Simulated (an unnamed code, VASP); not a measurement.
# NiTe2 (1T-NiTe2, 1 layer): VASP beside the unnamed code, part 2 of 2

One calculation is typed for both programs; each brings its own data sets. How far apart do they land? Of the first pair: The structure shown is the start of the unnamed-code relaxation below; VASP solves that cell, so the two are compared at the walk's first step.

VASP 6.6.1 and the unnamed code.

So far: Starting point; the unnamed code: relaxation, PBE; VASP: single point, PBE, start cell, pair 1.

**3. VASP: single point, PBE, start cell, pair 1 (continued)**

Level of this step: PBE, no spin polarisation; plane waves and PAW (Te, Ni) (VASP).

Numbers of over 12 decimals in the logs are rounded to 6 here.

OUTCAR, selected parts (step 3):

```text
ion  position               nearest neighbor table
   1  0.667  0.333  0.428-   3 2.52   3 2.52   3 2.52   2 3.32   2 3.32   2 3.32
   2  0.333  0.667  0.572-   3 2.52   3 2.52   3 2.52   1 3.32   1 3.32   1 3.32
   3  0.000  0.000  0.500-   2 2.52   1 2.52   2 2.52   1 2.52   1 2.52   2 2.52

  LATTYP: Found a hexagonal cell.
 ALAT       =     3.7800000000
 C/A-ratio  =     4.6306777778

 Subroutine GETGRP returns: Found 12 space group operations
 (whereof 12 operations were pure point group operations)

The static configuration has the point symmetry D_3d.

 Found     19 irreducible k-points:

   k-points           NKPTS =     19   k-points in BZ     NKDIM =     19   number of bands    NBANDS=     17

   dimension x,y,z NGX =    28 NGY =   28 NGZ =  140
   dimension x,y,z NGXF=    56 NGYF=   56 NGZF=  280

   ENCUT  =  520.0 eV  38.22 Ry    6.18 a.u.   7.03  7.03 32.55*2*pi/ulx,y,z

   NELECT =      22.0000    total number of electrons

 k-points in reciprocal lattice and weights: Automatic mesh
   0.00000000  0.00000000  0.00000000       0.007
   0.08333333 -0.00000000  0.00000000       0.042
   0.16666667 -0.00000000  0.00000000       0.042
   0.25000000 -0.00000000  0.00000000       0.042
   0.33333333 -0.00000000  0.00000000       0.042
   0.41666667  0.00000000  0.00000000       0.042
   0.50000000 -0.00000000  0.00000000       0.021
   0.08333333  0.08333333  0.00000000       0.042
   0.16666667  0.08333333  0.00000000       0.083
[...]
0.33333333  0.25000000  0.00000000       0.083
   0.33333333  0.33333333  0.00000000       0.014

 dipolmoment           0.000000      0.000000     -0.000000 electrons x Angstroem

 average (electrostatic) potential at core
       1 -95.3838       2 -95.3838       3 -92.5738

 E-fermi :  -0.3351

 k-point     1 :       0.0000    0.0000    0.0000
  band No.  band energies     occupation
    ...
      5      -4.5225      2.00000
      6      -3.0584      2.00000
      7      -3.0584      2.00000
      8      -2.1964      2.00000
      9      -0.9533      1.99999
     10      -0.1951      0.11462
     11      -0.1951      0.11462
     12       1.0699      0.00000
     13       1.0699      0.00000
     14       3.2812      0.00000
    ...

 k-point     2 :       0.0833   -0.0000    0.0000
  band No.  band energies     occupation
    ...
      7      -3.0928      2.00000
      8      -2.2520      2.00000
      9      -0.8963      1.99997
     10      -0.6952      1.99851
     11      -0.4390      1.77741
     12       0.7052      0.00000
     13       1.1200      0.00000
     14       3.3930      0.00000
     15       3.6191      0.00000
     16       4.4670      0.00000
    ...

 k-point     3 :       0.1667   -0.0000    0.0000
  band No.  band energies     occupation
    ...
      7      -3.1820      2.00000
      8      -2.4683      2.00000
      9      -1.6488      2.00000
     10      -0.9731      1.99999
     11      -0.5164      1.94813
     12      -0.0649      0.00895
     13       1.1597      0.00000
     14       3.6383      0.00000
     15       3.8500      0.00000
     16       4.2561      0.00000
    ...

  Total        2.4770381      2.4770380      2.6266459      0.0000000      0.0000000      0.0000000
  in kB       18.3228350     18.3228347     19.4294957      0.0000000      0.0000000      0.0000000
  external PRESSURE =      18.6917218 kB  Pullay stress =       0.0000000 kB

  energy-cutoff  :      520.00
  volume of cell :      216.60
      direct lattice vectors                 reciprocal lattice vectors
     3.780000000  0.000000000  0.000000000     0.264550265  0.152738168  0.000000000
    -1.890000000  3.273576000  0.000000000     0.000000000  0.305476335  0.000000000
     0.000000000  0.000000000 17.503962000     0.000000000  0.000000000  0.057129923

 POSITION                                       TOTAL-FORCE (eV/Angst)
 -----------------------------------------------------------------------------------
      1.89000      1.09119      7.50000        -0.000000      0.000000     -1.048886
     -0.00000      2.18238     10.00396         0.000000      0.000000      1.048886
      0.00000      0.00000      8.75198         0.000000      0.000000      0.000000
 -----------------------------------------------------------------------------------
    total drift:                               -0.000000     -0.000000      0.000000

  FREE ENERGIE OF THE ION-ELECTRON SYSTEM (eV)
  ---------------------------------------------------
  free  energy   TOTEN  =       -12.1013213891 eV

  energy  without entropy=      -12.0921747725  energy(sigma->0) =      -12.09674808

 vacuum level on the upper side and lower side of the slab         3.998         3.998

 total charge
# of ion       s       p       d       tot
------------------------------------------
    1        1.393   1.918   0.061   3.373
    2        1.393   1.918   0.061   3.373
    3        0.470   0.603   8.402   9.476
--------------------------------------------------
tot          3.257   4.440   8.525  16.222

[... 3 further parts left out ...]
```

**4. Side by side**

Known differences besides the potentials themselves: the data sets hold 50 valence electrons in the unnamed code (on its default PAW (the set named soft_2) files) and 22 in VASP; the cutoff is 420 eV in the unnamed code and 520 eV in VASP. Total energies have different zeros and are not compared.

Forces (eV/Å; atoms numbered as in POSCAR):

| atom | unnamed code x, y, z | VASP x, y, z |
| --- | --- | --- |
| Te1 | 0.000, 0.000, -1.059 | 0.000, 0.000, -1.049 |
| Te2 | 0.000, 0.000, 1.059 | 0.000, 0.000, 1.049 |
| Ni3 | 0.000, 0.000, 0.000 | 0.000, 0.000, 0.000 |

The forces differ by 4.8 meV/Å r.m.s., which is 1.0 % of the r.m.s. force of 0.494 eV/Å (both taken over all components). Where the cell holds vacuum, a pressure given here is an average over it and none of the material.

**5. The unnamed code: relaxation, PBE**

This run makes the geometry at which the two programs are then compared.

The structure compared here is the end of the unnamed-code relaxation.

This is the run of step 2 again, met here at its other cell.

**6. VASP: single point, PBE, cell relaxed in part, pair 2**

The same cell, functional, mesh and smearing now go to VASP, with its own data sets.

File INCAR:

```
SYSTEM = NiTe2
PREC = Accurate
ENCUT = 600
EDIFF = 1E-06
NELM = 120
ISMEAR = -1
SIGMA = 0.05
LREAL = .FALSE.
ALGO = Normal
GGA = PE
NBANDS = 17
LASPH = .TRUE.
LORBIT = 11
LWAVE = .FALSE.
LCHARG = .FALSE.
ISIF = 2
LDIPOL = .TRUE.
IDIPOL = 3
DIPOL = 0.5 0.5 0.5
LVHAR = .TRUE.
GGA_COMPAT = .FALSE.
NELMDL = -8
```

File POSCAR:

```
NiTe2
1.0
    3.7878377897      0.0000000000      0.0000000000
   -1.8939188948      3.2803637513      0.0000000000
    0.0000000000      0.0000000000     17.5039616610
Te Ni
2 1
Direct
    0.6666666667      0.3333333333      0.4222356725
    0.3333333333      0.6666666667      0.5777643265
    0.0000000000      0.0000000000      0.5000000010
```

File KPOINTS:

```
Automatic mesh
0
Gamma
12 12 1
0 0 0
```

PAW data sets: Te and Ni (PBE family, release 64).

Launch:

```
mpirun -np 1 vasp_std
```

Log:

```text
[... set-up lines as in an earlier step ...]
 entering main loop
       N       E                     dE             d eps       ncg     rms          rms(c)
DAV:   1     0.137544058570E+03    0.13754E+03   -0.82017E+03   646   0.110E+03
DAV:   2    -0.123901248609E+01   -0.13878E+03   -0.13369E+03   812   0.218E+02
DAV:   3    -0.130602905356E+02   -0.11821E+02   -0.11664E+02   763   0.683E+01
DAV:   4    -0.134731251314E+02   -0.41283E+00   -0.41229E+00   981   0.129E+01
[...]
DAV:  24    -0.122171775681E+02   -0.76672E-05   -0.30655E-07   605   0.907E-03    0.143E-03
DAV:  25    -0.122171824183E+02   -0.48502E-05   -0.15683E-07   600   0.445E-03    0.102E-03
DAV:  26    -0.122171830235E+02   -0.60521E-06   -0.44913E-08   625   0.329E-03
   1 F= -.12217183E+02 E0= -.12211488E+02  d E =-.113904E-01
```

From OUTCAR (step 6):

```text
  Total       -0.0371797     -0.0371797     -0.0233889     -0.0000000      0.0000000      0.0000000
  in kB       -0.2738841     -0.2738841     -0.1722943     -0.0000000      0.0000000      0.0000000
  external PRESSURE =      -0.2400208 kB  Pullay stress =       0.0000000 kB

 POSITION                                       TOTAL-FORCE (eV/Angst)
 -----------------------------------------------------------------------------------
      1.89392      1.09345      7.39080         0.000000      0.000000      0.004841
     -0.00000      2.18691     10.11316        -0.000000     -0.000000     -0.004841
      0.00000      0.00000      8.75198         0.000000      0.000000     -0.000000
 -----------------------------------------------------------------------------------
    total drift:                                0.000000      0.000000      0.000005

  FREE ENERGIE OF THE ION-ELECTRON SYSTEM (eV)
  ---------------------------------------------------
  free  energy   TOTEN  =       -12.2171830235 eV

  energy  without entropy=      -12.2057926066  energy(sigma->0) =      -12.21148782

[... 1 part as in an earlier step ...]

[... 2 further parts left out ...]
[key lines of the parts left out:]
E-fermi :  -0.4989
```

**7. Comparison**

What differs besides the data sets and the points named for the pairs above, as far as they apply: the data sets hold 50 valence electrons in the unnamed code (on its default PAW (the set named soft_2) files) and 22 in VASP; the cutoff is 420 eV in the unnamed code and 600 eV in VASP; the unnamed code's pressure holds a Pulay correction, VASP's none. Total energies have different zeros and are not compared.

The two programs side by side:

| quantity | unnamed code | VASP | difference |
| --- | --- | --- | --- |
| pressure (GPa) | 0.00 | -0.02 | +0.02 |
| work function, lower of the two faces (eV) | 4.45 | 4.47 | -0.01 |
| work function, higher of the two faces (eV) | 4.45 | 4.47 | -0.01 |

The largest component of a force difference here is 2 meV/Å. Where the cell holds vacuum, a pressure given here is an average over it and none of the material.

**8. What came out**

| Property | Result |
| --- | --- |
| r.m.s. force difference (single point, PBE, start cell, pair 1) | 0.98 % of the r.m.s. force |
| difference in work function, lower of the two faces (single point, PBE, cell relaxed in part, pair 2) | -0.014 eV |

**Reading.** The r.m.s. force difference is 0.98 % of the r.m.s. force (single point, PBE, start cell, pair 1), within the 3 % picked in this series as the mark of a large difference. The data sets hold unlike numbers of valence electrons (50 in the unnamed code and 22 in VASP), so part of the differences may come from the potentials. How closely two codes agree says nothing of how well the functional describes the real material.

[Lines on the potential files, build, host, timing and source positions are cut from VASP's logs without a mark.]

[Logs are printed without paths, hosts, clocks, repeated set-up lines and the standing remarks that a program may print on its own settings, such as how far it seeks lower states.]

[Hosts, paths, dates, database ids (printed as entryN), source tags and the programs' standing remarks are cut or masked in the printed files.]

[VASP runs that did not converge can be left out without a line of their own.]
